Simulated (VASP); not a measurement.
A convergence study with VASP on Mg₂Si (antifluorite): a few settings are varied, all else stays as given below, so the limit is that of these other settings. The cell's lengths are 1 % over those of the tabulated start and one atom is moved, so it is off equilibrium.

```
CELL_PARAMETERS angstrom
      0.00000     3.20675     3.20675
      3.20675     0.00000     3.20675
      3.20675     3.20675     0.00000
ATOMIC_POSITIONS crystal
  Mg 0.25000 0.25000 0.25000
  Mg 0.75000 0.75000 0.75000
  Si 0.99055 0.00945 0.00945
```

These are PBEsol GGA, VASP's PBE PAW potentials (set 64) (plane waves; VASP) values and carry that method's errors. The last row used: 550 eV cut-off, 5×5×5 Γ-centred mesh, Gaussian smearing of 0.050 eV, potentials Mg Si.

| setting | E (eV/atom) | pressure (GPa) | electronic steps |
|---|---|---|---|
| ALGO = Normal, EDIFF = 1E-2 | -3.1953 | -2.06 | 8 |
| ALGO = Normal, EDIFF = 1E-3 | -3.1953 | -2.13 | 9 |
| ALGO = Normal, EDIFF = 1E-4 | -3.1953 | -2.14 | 9 |
| ALGO = Normal, EDIFF = 1E-5 | -3.1954 | -2.16 | 11 |
| ALGO = Normal, EDIFF = 1E-6 | -3.1954 | -2.15 | 12 |
| ALGO = Normal, EDIFF = 1E-7 | -3.1954 | -2.15 | 13 |
| ALGO = Normal, EDIFF = 1E-8 | -3.1954 | -2.15 | 13 |
| ALGO = Normal, EDIFF = 1E-9 | -3.1954 | -2.15 | 15 |
| ALGO = Fast, EDIFF = 1E-2 | -3.1961 | -1.53 | 8 |
| ALGO = Fast, EDIFF = 1E-3 | -3.1955 | -2.44 | 10 |
| ALGO = Fast, EDIFF = 1E-4 | -3.1954 | -2.13 | 12 |
| ALGO = Fast, EDIFF = 1E-5 | -3.1954 | -2.13 | 13 |
| ALGO = Fast, EDIFF = 1E-6 | -3.1954 | -2.13 | 13 |
| ALGO = Fast, EDIFF = 1E-7 | -3.1954 | -2.16 | 16 |
| ALGO = Fast, EDIFF = 1E-8 | -3.1954 | -2.15 | 19 |
| ALGO = Fast, EDIFF = 1E-9 | -3.1954 | -2.15 | 19 |
| ALGO = All, EDIFF = 1E-2 | -3.1951 | -2.16 | 9 |
| ALGO = All, EDIFF = 1E-3 | -3.1953 | -2.15 | 10 |
| ALGO = All, EDIFF = 1E-4 | -3.1954 | -2.15 | 11 |
| ALGO = All, EDIFF = 1E-5 | -3.1954 | -2.15 | 12 |
| ALGO = All, EDIFF = 1E-6 | -3.1954 | -2.15 | 13 |
| ALGO = All, EDIFF = 1E-7 | -3.1954 | -2.15 | 14 |
| ALGO = All, EDIFF = 1E-8 | -3.1954 | -2.15 | 15 |
| ALGO = All, EDIFF = 1E-9 | -3.1954 | -2.15 | 16 |

Left out are rungs that failed or repeat a setting and relaxations that didn't move; long series are thinned to 24 rows.

The compound is Mg2Si in the antifluorite structure. The cell was not relaxed at this level, it is distorted from the ideal structure.
